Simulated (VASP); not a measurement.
Data:

```
CELL_PARAMETERS angstrom
      0.00000     3.32622     3.32622
      3.32622     0.00000     3.32622
      3.32622     3.32622     0.00000
ATOMIC_POSITIONS crystal
  Sn 0.00000 0.00000 0.00000
  Sn 0.25000 0.25000 0.25000
```

The numbers are results of PBE GGA, VASP's PBE PAW potentials (set 64) (plane waves; VASP), not measurements. Numerical set-up: 500 eV cut-off, 10×10×10 Γ-centred mesh, first-order Methfessel-Paxton smearing of 0.10 eV, potentials Sn_d.

Unless said otherwise, spin-orbit coupling is left out, though it shifts the bands of the heavy elements here.

**Question.** Predict the energy per atom (σ→0), band gap (on the k-mesh) with the smallest direct gap where there is one.

**Answer.** 
```yaml
band gap (on the k-mesh): none (metal, semimetal or under 0.01 eV)
energy per atom (σ→0): -3.845 eV/atom
```

The compound is Sn in the diamond structure, grey tin, stable below 13 °C. It was relaxed first, which changed the volume by +8 %.
